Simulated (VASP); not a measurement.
# AlInSb2 (P-4m2) in VASP: a series of runs, part 2 of 2

VASP 6.6.1. Earlier steps stand in the parts before.

## 3. Relaxation of cell and atoms, r2SCAN

This run uses another cell than the first one, of 33.09 Å³/atom, 1.029 times its volume.

Input file POSCAR:

```
AlInSb2
1.0
    4.5412912252      0.0000000000      0.0000000000
    0.0000000000      4.5412912252      0.0000000000
    0.0000000000      0.0000000000      6.4184758819
Al Sb In
1 2 1
Direct
    0.0000000000      0.0000000000      0.0000000000
    0.0000000000      0.5000000000      0.2323320613
    0.5000000000      0.0000000000      0.7676679387
    0.5000000000      0.5000000000      0.5000000000
```

Input file INCAR.step1:

```
  PREC = Accurate
  ENCUT = 600
  ISMEAR = -1
  SIGMA = 0.02
  LREAL = F
  LASPH = T
  NELM = 100
  GGA = PE
  ALGO = Normal
  EDIFF = 1E-4
  LWAVE = T
  LCHARG = F
```

Input file INCAR.step2:

```
  PREC = Accurate
  ENCUT = 600
  EDIFF = 1E-6
  ISMEAR = -1
  SIGMA = 0.02
  LREAL = F
  LASPH = T
  NELM = 100
  ALGO = Normal
  ISIF = 3
  LWAVE = F
  LCHARG = F
  METAGGA = R2SCAN
  LMIXTAU = T
  IBRION = 2
  NSW = 80
  EDIFFG = -0.005
  ISTART = 1
```

Input file KPOINTS:

```
Automatic mesh
0
Gamma
  6 6 4
```

Potentials or basis: VASP PAW PBE potentials, release 64 (Al, Sb, In_d).

Run with:

```
$ cat potpaw_PBE.64/Al/POTCAR potpaw_PBE.64/Sb/POTCAR potpaw_PBE.64/In_d/POTCAR > POTCAR
$ cp INCAR.step1 INCAR
$ mpirun -np 1 vasp_std > vasp.out
$ cp INCAR.step2 INCAR
$ mpirun -np 1 vasp_std > vasp.out
```

OUTCAR:

```text
PREC = Accurate
   ENCUT = 600
   EDIFF = 1E-6
   ISMEAR = -1
   LREAL = F
   LASPH = T
   NELM = 100
   ISIF = 3
   METAGGA = R2SCAN
   IBRION = 2
   NSW = 80
   EDIFFG = -0.005
   ISTART = 1

 ion  position               nearest neighbor table
   1  0.000  0.000  0.000-   2 2.72   3 2.72   2 2.72   3 2.72
   2  0.000  0.500  0.232-   1 2.72   1 2.72   4 2.85   4 2.85
   3  0.500  0.000  0.768-   1 2.72   1 2.72   4 2.85   4 2.85
   4  0.500  0.500  0.500-   2 2.85   3 2.85   3 2.85   2 2.85

  LATTYP: Found a simple tetragonal cell.
 ALAT       =     4.5412912252
 C/A-ratio  =     1.4133592328

  Lattice vectors:

 A1 = (   4.5412912252,   0.0000000000,   0.0000000000)
 A2 = (   0.0000000000,   4.5412912252,   0.0000000000)
 A3 = (   0.0000000000,   0.0000000000,   6.4184758819)

Analysis of symmetry for initial positions (statically):
=====================================================================
 Subroutine PRICEL returns:
 Original cell was already a primitive cell.

 Routine SETGRP: Setting up the symmetry group for a
 simple tetragonal supercell.

 Subroutine GETGRP returns: Found  8 space group operations
 (whereof  8 operations were pure point group operations)
 out of a pool of 16 trial point group operations.

The static configuration has the point symmetry D_2d.

Analysis of symmetry for dynamics (positions and initial velocities):
[... 146 lines left out ...]
 conjugate gradient relaxation of ions
 non-spin polarized calculation
  energy-cutoff  :      600.00
  volume of cell :      132.37
 maximum number of plane-waves:      4442
   NGX = 19   NGY = 19   NGZ = 25

--------------------------------------- Ionic step        1  -------------------------------------------

 number of electron      26.0000008 magnetization

 Free energy of the ion-electron system (eV)
  ---------------------------------------------------
  ext. energy  EPLUGINS =         0.00000000
  ---------------------------------------------------
  free energy    TOTEN  =       -81.65656246 eV

  energy without entropy =      -81.65656246  energy(sigma->0) =      -81.65656246

 E-fermi :   4.6974     XC(G=0):  -8.9588

 val. band max:        4.3220637771   @ k =   0.0000   0.0000   0.0000
 cond. band min:       5.0630288622   @ k =   0.0000   0.0000   0.0000
 fundamental gap:      0.7409650852
 Fermi energy:         4.6974336231

 k-point     1 :       0.0000    0.0000    0.0000
  band No.  band energies     occupation
      1     -10.6064      2.00000
      2     -10.5455      2.00000
      3     -10.5455      2.00000
      4     -10.4835      2.00000
      5     -10.4796      2.00000
      6      -6.5344      2.00000
[... 660 lines left out ...]
--------------------------------------- Ionic step        6  -------------------------------------------

 number of electron      26.0000014 magnetization

 Free energy of the ion-electron system (eV)
  ---------------------------------------------------
  ext. energy  EPLUGINS =         0.00000000
  ---------------------------------------------------
  free energy    TOTEN  =       -81.67130802 eV

  energy without entropy =      -81.67130802  energy(sigma->0) =      -81.67130802

 E-fermi :   4.9942     XC(G=0):  -9.0704

 val. band max:        4.5802611985   @ k =   0.0000   0.0000   0.0000
 cond. band min:       5.5104975144   @ k =   0.0000   0.0000   0.0000
 fundamental gap:      0.9302363159
 Fermi energy:         4.9942055273

 k-point     1 :       0.0000    0.0000    0.0000
  band No.  band energies     occupation
      1     -10.3982      2.00000
      2     -10.3316      2.00000
      3     -10.3316      2.00000
      4     -10.2650      2.00000
      5     -10.2577      2.00000
      6      -6.4324      2.00000
[... 502 lines left out ...]
  FREE ENERGIE OF THE ION-ELECTRON SYSTEM (eV)
  ---------------------------------------------------
  free  energy   TOTEN  =       -81.6713080249 eV

  energy  without entropy=      -81.6713080249  energy(sigma->0) =      -81.67130802

 reached required accuracy - stopping structural energy minimisation
```

OUTCAR.step1:

```text
PREC = Accurate
   ENCUT = 600
   ISMEAR = -1
   LREAL = F
   LASPH = T
[... 708 lines left out ...]
      0.00000      0.00000      0.00000        -0.000000      0.000000      0.000000
      0.00000      2.27065      1.49122        -0.000000      0.000000      0.016313
      2.27065      0.00000      4.92726         0.000000      0.000000     -0.016313
      2.27065      2.27065      3.20924        -0.000000      0.000000      0.000000
 -----------------------------------------------------------------------------------
    total drift:                                0.000000      0.000000      0.000000

  FREE ENERGIE OF THE ION-ELECTRON SYSTEM (eV)
  ---------------------------------------------------
  free  energy   TOTEN  =       -15.1137144142 eV

  energy  without entropy=      -15.1137082264  energy(sigma->0) =      -15.11371132
```

OSZICAR.step1:

```text
N       E                     dE             d eps       ncg     rms          rms(c)
DAV:   1     0.172320835588E+03    0.17232E+03   -0.11262E+04  1020   0.150E+03
DAV:   2    -0.896361404712E+00   -0.17322E+03   -0.17093E+03  1139   0.319E+02
DAV:   3    -0.149091026925E+02   -0.14013E+02   -0.13616E+02  1300   0.943E+01
DAV:   4    -0.152879227369E+02   -0.37882E+00   -0.37853E+00  1247   0.183E+01
DAV:   5    -0.153026088549E+02   -0.14686E-01   -0.14686E-01  1560   0.342E+00    0.512E+00
DAV:   6    -0.151389252065E+02    0.16368E+00   -0.34877E-01  1415   0.712E+00    0.309E+00
DAV:   7    -0.151117133395E+02    0.27212E-01   -0.19489E-01  1298   0.336E+00    0.710E-01
DAV:   8    -0.151122792473E+02   -0.56591E-03   -0.20822E-02  1341   0.165E+00    0.421E-01
DAV:   9    -0.151134174254E+02   -0.11382E-02   -0.23041E-03  1161   0.425E-01    0.858E-02
DAV:  10    -0.151136357811E+02   -0.21836E-03   -0.22108E-04  1122   0.131E-01    0.479E-02
DAV:  11    -0.151137144142E+02   -0.78633E-04   -0.10358E-04   876   0.689E-02
   1 F= -.15113714E+02 E0= -.15113711E+02  d E =-.618783E-05
```

Run time: 6.8 min. Hardware: 1 thread of Intel Xeon 6975P-C (Granite Rapids), shared host; peak memory 0.35 GiB.

What came out:

```yaml
Free_energy: -81.6713 eV
Relaxed_volume: 32.23 Å³/atom
Relaxed_cell: a = 4.501 Å, b = 4.501 Å, c = 6.361 Å, α = 90.00°, β = 90.00°, γ = 90.00°
Space_group_after_relaxing_to_0.05_Å: P-4m2 (No. 115)
Energy_gained_by_relaxing: 3.7 meV/atom
Ionic_steps: 6
Pressure_after_relaxing: 0.0 GPa
Band_gap_on_the_k_mesh: 0.93 eV, direct
```

Step by step:
| step | energy change (eV) | largest force (eV/Å) | pressure (GPa) | volume (Å³) |
| --- | --- | --- | --- | --- |
| 1 | 0.0000 | 0.0647 | -1.26 | 132.37 |
| 2 | -0.0123 | 0.0201 | 0.58 | 127.43 |
| 3 | -0.0146 | 0.0343 | 0.03 | 128.81 |
| 4 | -0.0146 | 0.0347 | -0.01 | 128.88 |
| 5 | -0.0147 | 0.0193 | 0.00 | 128.89 |
| 6 | -0.0147 | 0.0002 | 0.00 | 128.90 |

Final structure:
```
CELL_PARAMETERS angstrom
4.50148 0.00000 0.00000
0.00000 4.50148 0.00000
0.00000 0.00000 6.36146
ATOMIC_POSITIONS crystal
Al 0.00000 0.00000 0.00000
Sb 0.00000 0.50000 0.23322
Sb 0.50000 0.00000 0.76678
In 0.50000 0.50000 0.50000
```

Caveat: the PAW data sets were made with another functional, which shifts forces and pressure a little; spin-orbit coupling is left out, which moves the levels of the heavy elements.
